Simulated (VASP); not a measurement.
Consider the following.

```yaml
crystal:
  lattice:
    - [1.94068, -3.36135, 0.00000]
    - [1.94068, 3.36135, 0.00000]
    - [0.00000, 0.00000, 4.60167]
  atoms:
    - { symbol: Mn, position: [0.00000, 0.00000, 0.50000], spin: 2.1 }
    - { symbol: Mn, position: [0.00000, 0.00000, 0.00000], spin: 2.1 }
    - { symbol: Sb, position: [0.33333, 0.66667, 0.25000], spin: -0.1 }
    - { symbol: Sb, position: [0.66667, 0.33333, 0.75000], spin: -0.1 }
```

Level of theory: LDA (Ceperley-Alder, Perdew-Zunger), VASP's LDA PAW potentials (set 64) (plane waves; VASP). Numerical set-up: 500 eV cut-off, 9×9×7 Γ-centred mesh, first-order Methfessel-Paxton smearing of 0.10 eV, potentials Mn_pv Sb.

Unless said otherwise, spin-orbit coupling is left out, though it shifts the bands of the heavy elements here.

Q: What does the run give for the cell moment, energy per atom (σ→0), pressure, band gap (on the k-mesh) with the smallest direct gap where there is one?

A: 
| Property | Value |
|---|---|
| band gap (on the k-mesh) | none (metal, semimetal or under 0.01 eV) |
| cell moment | 0.00 μB |
| energy per atom (σ→0) | -7.288 eV/atom |
| pressure | 20.00 GPa |

The compound is MnSb in the NiAs type structure. It was relaxed first under an external pressure of 20 GPa.
